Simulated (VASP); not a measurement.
Ga2AsN: relaxation of cell and atoms with r2SCAN

The system is Ga2AsN.

```xyz
4
Lattice="0.0000 -2.5643 -2.5643 -2.5643 0.0000 -2.5643 2.5643 2.5643 -5.1286" Properties=species:S:1:pos:R:3 pbc="T T T"
Ga    0.0000    0.0000   -5.1286
Ga    0.0000    0.0000    0.0000
N    -1.2821   -1.2821   -6.4107
As    1.2821    1.2821   -6.4107
```

The cell comes from a database or a generator and needn't be the stable form of this composition.

```yaml
Program: VASP 6.6.1
Task: relaxation of cell and atoms
Functional: r2SCAN
Potentials_or_basis: VASP PAW PBE potentials, release 64 (Ga_d, N, As)
Cutoff: 600 eV
k_mesh: 8 × 8 × 8
Occupations: gaussian, width 0.02 eV
Spin: no spin polarisation
Further_INCAR_settings: ALGO = Normal; EDIFF = 1e-06; IBRION = 2; EDIFFG = -0.01; NSW = 40; ISIF = 3
```

```yaml
Relaxed_volume: 16.77 Å³/atom
Relaxed_cell: a = 3.596 Å, b = 3.596 Å, c = 6.339 Å, α = 73.52°, β = 73.52°, γ = 60.00°
Space_group_after_relaxing_to_0.05_Å: R3m (No. 160)
Energy_gained_by_relaxing: 274.1 meV/atom
Ionic_steps: 12
Pressure_after_relaxing: -0.1 GPa
Largest_force_after_relaxing: 0.008 eV/Å
Band_gap_on_the_k_mesh: none (metal or under the smearing width)
```

Forces in eV/Å, atoms in the order of the input:
```
Ga   0.003  0.003 -0.003
Ga   0.004  0.004 -0.004
N   -0.004 -0.004  0.004
As  -0.003 -0.003  0.003
```

Step by step:
| step | energy change (eV) | largest force (eV/Å) | pressure (GPa) | volume (Å³) |
| --- | --- | --- | --- | --- |
| 1 | 0.0000 | 4.4312 | 4.88 | 67.45 |
| 2 | -0.9084 | 1.1691 | -6.32 | 72.58 |
| 3 | -0.9090 | 1.1090 | -6.45 | 72.71 |
| 4 | -1.0148 | 1.2261 | 2.72 | 66.26 |
| 5 | -1.0556 | 0.4836 | -0.87 | 68.30 |
| 6 | -1.0906 | 0.3294 | 0.40 | 66.98 |
| 7 | -1.0913 | 0.3072 | 0.62 | 66.79 |
| 8 | -1.0961 | 0.1012 | -0.21 | 67.13 |
| 9 | -1.0963 | 0.0706 | -0.04 | 67.07 |
| 10 | -1.0965 | 0.0116 | 0.02 | 67.04 |
| 11 | -1.0965 | 0.0173 | 0.05 | 67.03 |
| 12 | -1.0965 | 0.0076 | -0.06 | 67.08 |

Final structure:
```cif
data_structure
_symmetry_space_group_name_H-M 'P 1'
_symmetry_Int_Tables_number 1
_cell_length_a 3.5964
_cell_length_b 3.5964
_cell_length_c 6.3385
_cell_angle_alpha 73.519
_cell_angle_beta 73.519
_cell_angle_gamma 60.000
_cell_volume 67.08
loop_
_atom_site_label
_atom_site_type_symbol
_atom_site_fract_x
_atom_site_fract_y
_atom_site_fract_z
_atom_site_occupancy
Ga1 Ga 0.51279 0.51279 0.46164 1
Ga2 Ga 0.98448 0.98448 0.04655 1
N1 N 0.87579 0.87579 0.37263 1
As1 As 0.37694 0.37694 0.86919 1
```

Levels at points of the mesh, in eV from the Fermi level:
```
           k point  band 14  band 15  band 16  band 17  band 18  band 19  band 20  band 21  band 22
(0.00, 0.00, 0.00)    -3.10    -3.10    -1.84    -1.44     0.37     0.37     4.01     5.45     5.45
(0.50, 0.00, 0.00)    -6.90    -4.68    -4.32    -4.07    -1.79     1.84     3.38     3.48     4.68
(0.50, 0.50, 0.00)    -7.63    -4.24    -4.06    -2.26    -1.42     0.54     1.91     2.56     5.65
(0.00, 0.00, 0.50)    -5.28    -3.06    -3.06     0.19     0.19     0.30     3.79     4.29     5.73
```

Wall time 60 min on 1 thread of AMD EPYC 7R13 Processor (Zen 3) (shared host), peak memory 0.29 GiB.

Caveat: the PAW data sets were made with another functional, which shifts forces and pressure a little.
